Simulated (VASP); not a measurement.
Method: PBE GGA, VASP's PBE PAW potentials (set 64) (plane waves; VASP).

A VASP calculation is set up with these files.

### INCAR
```
! general
SYSTEM =ZrN(110) slab
PREC   =Normal
ENCUT  =450
LREAL  =F
LASPH  =T

! electronic loop
EDIFF  =1E-5
NELM   =100
NELMIN =4
ALGO   =Normal
LMAXMIX=4

! smearing
ISMEAR =1
SIGMA  =0.1

! functional
GGA    =PE

! ions
IBRION =2
NSW    =50
ISIF   =2
EDIFFG =-0.03

! output
LWAVE  =T
LCHARG =F

! other
LDIPOL =T
IDIPOL =3
DIPOL  =0.5 0.5 0.5
```

### KPOINTS
```
Automatic
0
gamma
  9 6 1
```

### POSCAR
```
ZrN(110) slab
1
    3.2496309098     0.0000000000     0.0000000000
    0.0000000000     4.5956721874    -0.0000000000
   -0.0000000000    -0.0000000000    24.8002208542
Zr N
6 6
Direct
  0.0000000000   0.0000000000   0.3362100000
  0.5000000000   0.5000000000   0.4017260000
  0.0000000000   0.0000000000   0.4672420000
  0.5000000000   0.5000000000   0.5327580000
  0.0000000000   0.0000000000   0.5982740000
  0.5000000000   0.5000000000   0.6637900000
  0.5000000000   0.0000000000   0.4017260000
  0.0000000000   0.5000000000   0.3362100000
  0.5000000000   0.0000000000   0.5327580000
  0.0000000000   0.5000000000   0.4672420000
  0.5000000000   0.0000000000   0.6637900000
  0.0000000000   0.5000000000   0.5982740000
```

POTCAR, in this order: Zr_sv N (PBE.64 set). Program: vasp_std.

What VASP printed:

### OSZICAR
```
       N       E                     dE             d eps       ncg     rms          rms(c)
DAV:   1     0.104822397731E+04    0.10482E+04   -0.50052E+04  2792   0.137E+03
DAV:   2    -0.196908782072E+02   -0.10679E+04   -0.10457E+04  2950   0.429E+02
DAV:   3    -0.130819747461E+03   -0.11113E+03   -0.11013E+03  3483   0.117E+02
DAV:   4    -0.141187466708E+03   -0.10368E+02   -0.10339E+02  4328   0.327E+01
DAV:   5    -0.142447773363E+03   -0.12603E+01   -0.12596E+01  3616   0.750E+00    0.503E+01
DAV:   6    -0.119286120814E+03    0.23162E+02   -0.19382E+02  3102   0.435E+01    0.224E+01
DAV:   7    -0.120167460321E+03   -0.88134E+00   -0.72256E+01  3056   0.246E+01    0.132E+01
DAV:   8    -0.117971428783E+03    0.21960E+01   -0.39424E+01  3115   0.170E+01    0.630E+00
DAV:   9    -0.117087070144E+03    0.88436E+00   -0.89658E+00  3542   0.978E+00    0.233E+00
DAV:  10    -0.117035210713E+03    0.51859E-01   -0.10546E+00  3464   0.405E+00    0.159E+00
DAV:  11    -0.117032731147E+03    0.24796E-02   -0.13683E-01  3256   0.135E+00    0.894E-01
DAV:  12    -0.117029309583E+03    0.34216E-02   -0.79720E-02  3296   0.115E+00    0.359E-01
DAV:  13    -0.117027382951E+03    0.19266E-02   -0.29324E-02  2992   0.850E-01    0.186E-01
DAV:  14    -0.117027668778E+03   -0.28583E-03   -0.33816E-03  3224   0.247E-01    0.816E-02
DAV:  15    -0.117028585642E+03   -0.91686E-03   -0.13704E-03  3216   0.168E-01    0.630E-02
DAV:  16    -0.117029307034E+03   -0.72139E-03   -0.68370E-04  3016   0.100E-01    0.257E-02
DAV:  17    -0.117029666769E+03   -0.35974E-03   -0.15337E-04  2488   0.361E-02    0.195E-02
DAV:  18    -0.117029934754E+03   -0.26798E-03   -0.11452E-04  2240   0.317E-02    0.835E-03
DAV:  19    -0.117029970705E+03   -0.35952E-04   -0.22749E-05  1896   0.168E-02    0.574E-03
DAV:  20    -0.117030009634E+03   -0.38928E-04   -0.17711E-05  1872   0.115E-02    0.332E-03
DAV:  21    -0.117030044882E+03   -0.35248E-04   -0.11795E-05  1840   0.912E-03    0.254E-03
DAV:  22    -0.117030078856E+03   -0.33974E-04   -0.27603E-06  1752   0.419E-03    0.151E-03
DAV:  23    -0.117030104236E+03   -0.25379E-04   -0.12981E-06  1664   0.387E-03    0.144E-03
DAV:  24    -0.117030119904E+03   -0.15668E-04   -0.10513E-06  1675   0.317E-03    0.854E-04
DAV:  25    -0.117030125776E+03   -0.58718E-05   -0.41057E-07  1593   0.197E-03
   1 F= -.11703013E+03 E0= -.11702997E+03  d E =-.117030E+03
       N       E                     dE             d eps       ncg     rms          rms(c)
DAV:   1    -0.117112897542E+03   -0.82778E-01   -0.15914E+02  2440   0.665E+01    0.389E+00
DAV:   2    -0.117528281835E+03   -0.41538E+00   -0.46136E+00  3041   0.106E+01    0.225E+00
DAV:   3    -0.117528616969E+03   -0.33513E-03   -0.53900E-01  3651   0.290E+00    0.127E+00
DAV:   4    -0.117525759658E+03    0.28573E-02   -0.46479E-01  2931   0.273E+00    0.888E-01
DAV:   5    -0.117506730070E+03    0.19030E-01   -0.15454E-01  3203   0.164E+00    0.300E-01
DAV:   6    -0.117506624313E+03    0.10576E-03   -0.83934E-03  2937   0.396E-01    0.116E-01
DAV:   7    -0.117506449992E+03    0.17432E-03   -0.12343E-03  3128   0.172E-01    0.622E-02
DAV:   8    -0.117506424599E+03    0.25393E-04   -0.25226E-04  3240   0.704E-02    0.291E-02
DAV:   9    -0.117506424309E+03    0.29017E-06   -0.80548E-05  2456   0.330E-02
   2 F= -.11750642E+03 E0= -.11750615E+03  d E =-.476299E+00
       N       E                     dE             d eps       ncg     rms          rms(c)
DAV:   1    -0.117494395041E+03    0.12030E-01   -0.27401E+01  2440   0.278E+01    0.174E+00
DAV:   2    -0.117554875026E+03   -0.60480E-01   -0.68174E-01  3048   0.417E+00    0.109E+00
DAV:   3    -0.117556096272E+03   -0.12212E-02   -0.79182E-02  3571   0.109E+00    0.534E-01
DAV:   4    -0.117555436133E+03    0.66014E-03   -0.62723E-02  2995   0.111E+00    0.326E-01
DAV:   5    -0.117553024497E+03    0.24116E-02   -0.26494E-02  3179   0.735E-01    0.108E-01
DAV:   6    -0.117552780929E+03    0.24357E-03   -0.23082E-03  2990   0.216E-01    0.441E-02
DAV:   7    -0.117552766431E+03    0.14498E-04   -0.24994E-04  3192   0.809E-02    0.238E-02
DAV:   8    -0.117552768418E+03   -0.19870E-05   -0.33685E-05  2352   0.256E-02
   3 F= -.11755277E+03 E0= -.11755244E+03  d E =-.522643E+00
       N       E                     dE             d eps       ncg     rms          rms(c)
DAV:   1    -0.117552658799E+03    0.10763E-03   -0.12749E-01  2510   0.190E+00    0.119E-01
DAV:   2    -0.117552916352E+03   -0.25755E-03   -0.29543E-03  3035   0.281E-01    0.813E-02
DAV:   3    -0.117552923539E+03   -0.71871E-05   -0.35051E-04  3299   0.737E-02    0.365E-02
DAV:   4    -0.117552924559E+03   -0.10201E-05   -0.32697E-04  2414   0.842E-02    0.215E-02
DAV:   5    -0.117552910294E+03    0.14266E-04   -0.13502E-04  2403   0.573E-02    0.626E-03
DAV:   6    -0.117552910454E+03   -0.16064E-06   -0.97815E-06  1684   0.148E-02
   4 F= -.11755291E+03 E0= -.11755265E+03  d E =-.522785E+00
       N       E                     dE             d eps       ncg     rms          rms(c)
DAV:   1    -0.117555360272E+03   -0.24500E-02   -0.10197E+00  2450   0.545E+00    0.199E-01
DAV:   2    -0.117556993706E+03   -0.16334E-02   -0.19819E-02  2640   0.764E-01    0.124E-01
DAV:   3    -0.117557042544E+03   -0.48838E-04   -0.21362E-03  3600   0.209E-01    0.842E-02
DAV:   4    -0.117557028021E+03    0.14523E-04   -0.14620E-03  3000   0.168E-01    0.464E-02
DAV:   5    -0.117556974043E+03    0.53978E-04   -0.44679E-04  2739   0.103E-01    0.164E-02
DAV:   6    -0.117556975456E+03   -0.14136E-05   -0.24358E-05  2100   0.249E-02
   5 F= -.11755698E+03 E0= -.11755659E+03  d E =-.406500E-02
       N       E                     dE             d eps       ncg     rms          rms(c)
DAV:   1    -0.117548001428E+03    0.89726E-02   -0.91927E+00  2440   0.164E+01    0.608E-01
DAV:   2    -0.117562881420E+03   -0.14880E-01   -0.18166E-01  2619   0.230E+00    0.373E-01
DAV:   3    -0.117563314471E+03   -0.43305E-03   -0.19388E-02  3728   0.627E-01    0.250E-01
DAV:   4    -0.117563185874E+03    0.12860E-03   -0.12465E-02  3067   0.488E-01    0.133E-01
DAV:   5    -0.117562739535E+03    0.44634E-03   -0.37813E-03  3379   0.300E-01    0.516E-02
DAV:   6    -0.117562752063E+03   -0.12527E-04   -0.21453E-04  3182   0.689E-02    0.255E-02
DAV:   7    -0.117562747018E+03    0.50444E-05   -0.43731E-05  2483   0.326E-02
   6 F= -.11756275E+03 E0= -.11756209E+03  d E =-.983656E-02
       N       E                     dE             d eps       ncg     rms          rms(c)
DAV:   1    -0.117562184457E+03    0.56761E-03   -0.25567E+00  2440   0.783E+00    0.403E-01
DAV:   2    -0.117565735408E+03   -0.35510E-02   -0.45829E-02  3059   0.103E+00    0.233E-01
DAV:   3    -0.117565740105E+03   -0.46965E-05   -0.79339E-03  3496   0.397E-01    0.125E-01
DAV:   4    -0.117565523228E+03    0.21688E-03   -0.52352E-03  3310   0.340E-01    0.655E-02
DAV:   5    -0.117565376885E+03    0.14634E-03   -0.10566E-03  3030   0.157E-01    0.201E-02
DAV:   6    -0.117565384533E+03   -0.76478E-05   -0.74885E-05  2681   0.361E-02
   7 F= -.11756538E+03 E0= -.11756486E+03  d E =-.263751E-02
```

File OUTCAR:
```
------------------------ aborting loop because EDIFF is reached ----------------------------------------
  FORCE on cell =-STRESS in cart. coord.  units (eV):
  Direction    XX          YY          ZZ          XY          YZ          ZX
  --------------------------------------------------------------------------------------
  Total        3.4039639     -9.7345521     -1.1091094      0.0000000      0.0000000      0.0000000
  in kB       14.7250540    -42.1102605     -4.7978464      0.0000000      0.0000000      0.0000000
  external PRESSURE =     -10.7276843 kB  Pullay stress =       0.0000000 kB
  volume of cell :      370.37
      direct lattice vectors                 reciprocal lattice vectors
     3.249630910  0.000000000  0.000000000     0.307727255  0.000000000  0.000000000
     0.000000000  4.595672187  0.000000000     0.000000000  0.217596025  0.000000000
     0.000000000  0.000000000 24.800220854     0.000000000  0.000000000  0.040322222
 POSITION                                       TOTAL-FORCE (eV/Angst)
 -----------------------------------------------------------------------------------
      0.00000      0.00000      8.47938         0.000000      0.000000      0.017502
      1.62482      2.29784      9.87295         0.000000      0.000000      0.022696
      0.00000      0.00000     11.55884         0.000000      0.000000     -0.002113
      1.62482      2.29784     13.24138         0.000000      0.000000      0.002113
      0.00000      0.00000     14.92727         0.000000      0.000000     -0.022696
      1.62482      2.29784     16.32084         0.000000      0.000000     -0.017502
      1.62482      0.00000      9.93495         0.000000      0.000000     -0.019705
      0.00000      2.29784      8.41713         0.000000      0.000000      0.027072
      1.62482      0.00000     13.19967         0.000000      0.000000      0.028548
      0.00000      2.29784     11.60055         0.000000      0.000000     -0.028548
      1.62482      0.00000     16.38309         0.000000      0.000000     -0.027072
      0.00000      2.29784     14.86527         0.000000      0.000000      0.019705
 -----------------------------------------------------------------------------------
    total drift:                                0.000000      0.000000      0.000000
  FREE ENERGIE OF THE ION-ELECTRON SYSTEM (eV)
  ---------------------------------------------------
  free  energy   TOTEN  =      -117.5653845330 eV

  energy  without entropy=     -117.5638083526  energy(sigma->0) =     -117.56485914

 reached required accuracy - stopping structural energy minimisation
```
(Selected blocks of OUTCAR.)

CONTCAR:
```
ZrN(110) slab
   1.00000000000000
     3.2496309098000000    0.0000000000000000    0.0000000000000000
     0.0000000000000000    4.5956721873999999    0.0000000000000000
     0.0000000000000000    0.0000000000000000   24.8002208541999991
  Zr              N
     6     6
Direct
     0.0000000000000000    0.0000000000000000    0.3419074909295784
     0.5000000000000000    0.5000000000000000    0.3980991592128589
     0.0000000000000000    0.0000000000000000    0.4660782777622308
     0.5000000000000000    0.5000000000000000    0.5339217222377692
     0.0000000000000000    0.0000000000000000    0.6019008407871410
     0.5000000000000000    0.5000000000000000    0.6580925090704215
     0.5000000000000000    0.0000000000000000    0.4005994275325894
     0.0000000000000000    0.5000000000000000    0.3393973218821874
     0.5000000000000000    0.0000000000000000    0.5322399091095323
     0.0000000000000000    0.5000000000000000    0.4677600908904676
     0.5000000000000000    0.0000000000000000    0.6606026781178125
     0.0000000000000000    0.5000000000000000    0.5994005724674104
```

At this cut-off the stress carries a Pulay error, which pulls relaxed volumes low.

The cell is a thin slab with vacuum, built from ZrN (rock salt): (110) face.
